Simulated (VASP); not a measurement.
# SnGeH2 in VASP: further runs

The runs below take SnGeH2 through single point, with PBE+D3(BJ).

Program: VASP 6.6.1. These are calculated values, not measurements. Logs are shortened: lines on timing, memory, paths and dates and some standing lists are left out, and cuts for length are marked.

## 1. Starting point

The cell holds a slab with vacuum, 4 atoms: a = 4.366 Å, b = 4.366 Å, c = 32.000 Å, α = 90.00°, β = 90.00°, γ = 120.00°.

The cell was built by a generator and needn't be a form met in nature.

## 2. Single point, PBE+D3(BJ)

The input, INCAR:

```
  ALGO = Fast
  DIPOL = 0.5 0.5 0.499
  EDIFF = 1E-6
  ENCUT = 520
  GGA = PE
  IDIPOL = 3
  ISIF = 2
  ISMEAR = 0
  IVDW = 12
  LASPH = True
  LCHARG = True
  LDIPOL = True
  LELF = True
  LREAL = False
  LVACPOTAV = True
  LVHAR = True
  LWAVE = False
  NBANDS = 23
  NELM = 100
  PREC = Accurate
  SIGMA = 0.02
```

The input, KPOINTS:

```
k-points
0
Gamma
  9 9 1
```

The input, POSCAR:

```
SnGeH2
1.0
    4.3655158702      0.0000000000      0.0000000000
   -2.1827579351      3.7806476442      0.0000000000
    0.0000000000      0.0000000000     32.0000000000
Ge Sn H
1 1 2
Direct
    0.3333333333      0.6666666667      0.5122234139
    0.6666666667      0.3333333333      0.4876396366
    0.3333333333      0.6666666667      0.5607365158
    0.6666666667      0.3333333333      0.4334629338
```

Potentials or basis: VASP PAW PBE potentials, release 64 (Ge_d, Sn_d, H).

Command:

```sh
$ cat potpaw_PBE.64/Ge_d/POTCAR potpaw_PBE.64/Sn_d/POTCAR potpaw_PBE.64/H/POTCAR > POTCAR
$ mpirun -np 1 vasp_std > vasp.out
```

OUTCAR:

```text
EDIFF = 1E-6
   ENCUT = 520
   GGA = PE
   ISIF = 2
   ISMEAR = 0
   IVDW = 12
   LASPH = True
   LREAL = False
   NELM = 100
   PREC = Accurate
 IVDW          = 12

 ion  position               nearest neighbor table
   1  0.333  0.667  0.512-   3 1.55   2 2.64   2 2.64   2 2.64
   2  0.667  0.333  0.488-   4 1.73   1 2.64   1 2.64   1 2.64
   3  0.333  0.667  0.561-   1 1.55
   4  0.667  0.333  0.433-   2 1.73

  LATTYP: Found a hexagonal cell.
 ALAT       =     4.3655158702
 C/A-ratio  =     7.3301760780

  Lattice vectors:

 A1 = (   4.3655158702,   0.0000000000,   0.0000000000)
 A2 = (  -2.1827579351,   3.7806476442,   0.0000000000)
 A3 = (   0.0000000000,   0.0000000000,  32.0000000000)

Analysis of symmetry for initial positions (statically):
=====================================================================
 Subroutine PRICEL returns:
 Original cell was already a primitive cell.

 Routine SETGRP: Setting up the symmetry group for a
 hexagonal supercell.

 Subroutine GETGRP returns: Found  6 space group operations
 (whereof  6 operations were pure point group operations)
 out of a pool of 24 trial point group operations.

The static configuration has the point symmetry C_3v.

Analysis of symmetry for dynamics (positions and initial velocities):
=====================================================================
 Subroutine PRICEL returns:
 Original cell was already a primitive cell.

 Routine SETGRP: Setting up the symmetry group for a
 hexagonal supercell.

 Subroutine GETGRP returns: Found  6 space group operations
 (whereof  6 operations were pure point group operations)
 out of a pool of 24 trial point group operations.

The dynamic configuration has the point symmetry C_3v.

 Subroutine INISYM returns: Found  6 space group operations
 (whereof  6 operations are pure point group operations),
 and found     1 'primitive' translations

----------------------------------------------------------------------------------------

                                     Primitive cell

  volume of cell :     528.1433

  direct lattice vectors                    reciprocal lattice vectors
     4.365515870  0.000000000  0.000000000     0.229068002  0.132252473  0.000000000
    -2.182757935  3.780647644  0.000000000     0.000000000  0.264504946  0.000000000
     0.000000000  0.000000000 32.000000000     0.000000000  0.000000000  0.031250000

  length of vectors
     4.365515870  4.365515870 32.000000000     0.264504946  0.264504946  0.031250000

  position of ions in fractional coordinates (direct lattice)
     0.333333333  0.666666667  0.512223414
     0.666666667  0.333333333  0.487639637
[... 79 lines left out ...]
   NELECT =      30.0000    total number of electrons
   NUPDOWN=      -1.0000    fix difference up-down
   EMIN   =  10.00;   EMAX   =-10.00  energy-range for DOS
   EFERMI =   0.00;   METHOD = LEGACY
   ISMEAR =     0;   SIGMA  =   0.02  broadening in eV -4-tet -1-fermi 0-gaus
   EFERMI_NEDOS =   21; number of points for ismear=-14 and -15
   IALGO  =     68    algorithm
   IMIX   =      4    mixing-type and parameters
     AMIX     =   0.40;   BMIX     =  1.00
     AMIX_MAG =   1.60;   BMIX_MAG =  1.00
  volume/ion in A,a.u.               =     132.04       891.02
  Fermi-wavevector in a.u.,A,eV,Ry     =   0.629310  1.189224  5.388331  0.396031
  Thomas-Fermi vector in A             =   1.691555
   LORBIT       =      0    0 simple, 1 ext, 2 COOP (PROOUT), +10 PAW based schemes
   GGA     = PE    functional components
   LHFCALC =     F    Hartree Fock is set to
   AEXX    =    0.0000 exact exchange contribution
   IVDW    =    12    specifies the selected vdW correction
   LEPSILON=     F    determine dielectric tensor
   LRPA    =     F    only Hartree local field effects (RPA)
 non-spin polarized calculation
 RMM-DIIS sequential band-by-band and
 Gauss-broadening in eV      SIGMA  =   0.02
  energy-cutoff  :      520.00
  volume of cell :      528.14
 maximum number of plane-waves:     14252
   NGX = 17   NGY = 17   NGZ =119

 dipolmoment           0.000000      0.000000      0.001530 electrons x Angstroem

 number of electron      30.0000006 magnetization

 dipolmoment           0.000000      0.000000     -0.016812 electrons x Angstroem

 Free energy of the ion-electron system (eV)
  ---------------------------------------------------
  ext. energy  EPLUGINS =         0.00000000
  ---------------------------------------------------
  free energy    TOTEN  =       -14.46269562 eV

  energy without entropy =      -14.46269562  energy(sigma->0) =      -14.46269562

 E-fermi :  -3.6462     XC(G=0):  -1.5791

 val. band max:       -3.8222678425   @ k =   0.0000   0.0000   0.0000
 cond. band min:      -3.1156447711   @ k =   0.0000   0.0000   0.0000
 fundamental gap:      0.7066230715
 Fermi energy:        -3.6461612953

 k-point     1 :       0.0000    0.0000    0.0000
  band No.  band energies     occupation
      1     -27.7522      2.00000
      2     -27.7522      2.00000
      3     -27.7318      2.00000
      4     -27.6945      2.00000
      5     -27.6945      2.00000
      6     -24.6989      2.00000
[... 301 lines left out ...]
     22       3.4424      0.00000
     23       3.6205      0.00000

------------------------ aborting loop because EDIFF is reached ----------------------------------------

 vacuum level on the upper side and lower side of the slab       (xc-potential included)        -0.187        -0.069

 Edisp (eV)   -0.33731

 E8    (eV) :    -0.1532

  FORCE on cell =-STRESS in cart. coord.  units (eV):
  Direction    XX          YY          ZZ          XY          YZ          ZX
  --------------------------------------------------------------------------------------
  -------------------------------------------------------------------------------------
  Total      -0.02874    -0.02874    -0.10353     0.00000     0.00000     0.00000
  in kB      -0.08719    -0.08719    -0.31405     0.00000     0.00000     0.00000
  external pressure =       -0.16 kB  Pullay stress =        0.00 kB

 VOLUME and BASIS-vectors are now :
 -----------------------------------------------------------------------------
  energy-cutoff  :      520.00
  volume of cell :      528.14
      direct lattice vectors                 reciprocal lattice vectors
     4.365515870  0.000000000  0.000000000     0.229068002  0.132252473  0.000000000
    -2.182757935  3.780647644  0.000000000     0.000000000  0.264504946  0.000000000
     0.000000000  0.000000000 32.000000000     0.000000000  0.000000000  0.031250000

 POSITION                                       TOTAL-FORCE (eV/Angst)
 -----------------------------------------------------------------------------------
     -0.00000      2.52043     16.39115         0.000000     -0.000000      0.025836
      2.18276      1.26022     15.60447        -0.000000      0.000000     -0.017558
     -0.00000      2.52043     17.94357        -0.000000      0.000000     -0.024150
      2.18276      1.26022     13.87081        -0.000000      0.000000      0.015872
 -----------------------------------------------------------------------------------
    total drift:                                0.000001     -0.000001     -0.002480

  FREE ENERGIE OF THE ION-ELECTRON SYSTEM (eV)
  ---------------------------------------------------
  free  energy   TOTEN  =       -14.8000081899 eV

  energy  without entropy=      -14.8000081899  energy(sigma->0) =      -14.80000819

 vacuum level on the upper side and lower side of the slab         1.015         1.199
```

stdout:

```text
POSCAR found type information on POSCAR GeSnH
 POSCAR found :  3 types and       4 ions
 scaLAPACK will be used
 LDA part: xc-table for (Slater+PW92), standard interpolation
 POSCAR, INCAR and KPOINTS ok, starting setup
 FFT: planning ... GRIDC
 FFT: planning ... GRID_SOFT
 FFT: planning ... GRID
 WAVECAR not read
 entering main loop
WARNING in EDDRMM: call to ZHEGV failed, returncode =   6  3     20
```

It took 2.2 min on 1 thread of Intel Xeon 6975P-C (Granite Rapids), shared host; peak memory 0.64 GiB.

Results:

- Free energy: -14.8000 eV
- Largest force: 0.026 eV/Å
- Band gap on the k mesh: 0.71 eV, direct
- Dispersion energy per atom: -0.084 eV
- Ionisation potential of the upper face: 4.84 eV

Forces in eV/Å, atoms in the order of the input:
```
Ge   0.000  0.000  0.026
Sn   0.000  0.000 -0.018
H    0.000  0.000 -0.024
H    0.000  0.000  0.016
```

Caveat: spin-orbit coupling is left out, which moves the levels of the heavy elements.

## 3. Single point, PBE+D3(BJ)

The input, INCAR:

```
SYSTEM = SnGeH2
  PREC = Accurate
  ENCUT = 520
  EDIFF = 1E-6
  ISMEAR = 0
  SIGMA = 0.02
  LREAL = .False.
  LASPH = .True.
  NELM = 100
  ALGO = Fast
  ISIF = 2
  LWAVE = .False.
  LCHARG = .False.
  LDIPOL = .True.
  IDIPOL = 3
  DIPOL = 0.5 0.5 0.499
  GGA = PE
  IVDW = 12
  NBANDS = 23
```

The input, KPOINTS:

```
Automatic mesh
0
Gamma
  9 9 1
  0 0 0
```

POSCAR is that of step 2.

Potentials or basis: VASP PAW PBE potentials, release 64 (Ge_d, Sn_d, H).

Command:

```sh
$ cat potpaw_PBE.64/Ge_d/POTCAR potpaw_PBE.64/Sn_d/POTCAR potpaw_PBE.64/H/POTCAR > POTCAR
$ mpirun -np 1 vasp_std > vasp.out
```

Run time: 2.2 min. Hardware: 1 thread of Intel Xeon 6975P-C (Granite Rapids), shared host; peak memory 0.64 GiB.

The run converged. Its results:

| Quantity | Value |
| --- | --- |
| Free energy | -14.8000 eV |
| Largest force | 0.026 eV/Å |
| Band gap on the k mesh | 0.71 eV, direct |
| Dispersion energy per atom | -0.084 eV |

Forces in eV/Å, atoms in the order of the input:
```
Ge   0.000  0.000  0.026
Sn   0.000  0.000 -0.018
H    0.000  0.000 -0.024
H    0.000  0.000  0.016
```

Levels at points of the mesh, in eV from the valence-band top:
```tsv
k point	band 12	band 13	band 14	band 15	band 16	band 17	band 18	band 19
(0.00, 0.00, 0.00)	-5.75	-2.33	0.00	0.00	0.71	3.69	3.82	3.82
```

Caveat: spin-orbit coupling is left out, which moves the levels of the heavy elements.

## 4. Single point, PBE+D3(BJ)

The input, INCAR:

```
PREC = Accurate
ENCUT = 520
EDIFF = 1E-7
ISMEAR = 0
SIGMA = 0.02
LREAL = F
LASPH = T
NELM = 100
ALGO = Fast
ISIF = 2
LWAVE = F
LCHARG = F
LDIPOL = T
IDIPOL = 3
DIPOL = 0.5 0.5 0.499
GGA = PE
IVDW = 12
NBANDS = 23
```

The input, KPOINTS:

```
Automatic mesh
0
Gamma
  9 9 1
```

The input, POSCAR:

```
SnGeH2
1.0
    4.3639852013      0.0000000000      0.0000000000
   -2.1819926007      3.7793220461      0.0000000000
    0.0000000000      0.0000000000     32.0000000000
Ge Sn H
1 1 2
Direct
    0.3333333333      0.6666666667      0.5122478356
    0.6666666667      0.3333333333      0.4876257302
    0.3333333333      0.6666666667      0.5607472439
    0.6666666667      0.3333333333      0.4334416904
```

Command:

```sh
$ cat potpaw_PBE.64/Ge_d/POTCAR potpaw_PBE.64/Sn_d/POTCAR potpaw_PBE.64/H/POTCAR > POTCAR
$ mpirun -np 1 vasp_std > vasp.out
```

It took 2.5 min on 1 thread of Intel Xeon 6975P-C (Granite Rapids), shared host; peak memory 0.66 GiB.

It converged, with:

```
Free energy                : -14.8000 eV
Largest force              : 0.019 eV/Å
Band gap on the k mesh     : 0.71 eV, direct
Dispersion energy per atom : -0.084 eV
```

Forces in eV/Å, atoms in the order of the input:
```
Ge   0.000  0.000  0.018
Sn   0.000  0.000 -0.019
H    0.000  0.000 -0.019
H    0.000  0.000  0.019
```

Levels at points of the mesh, in eV from the valence-band top:
```tsv
k point	band 11	band 12	band 13	band 14	band 15	band 16	band 17	band 18	band 19	band 20
(0.00, 0.00, 0.00)	-10.22	-5.75	-2.33	0.00	0.00	0.71	3.69	3.82	3.82	4.37
```

Caveat: spin-orbit coupling is left out, which moves the levels of the heavy elements.
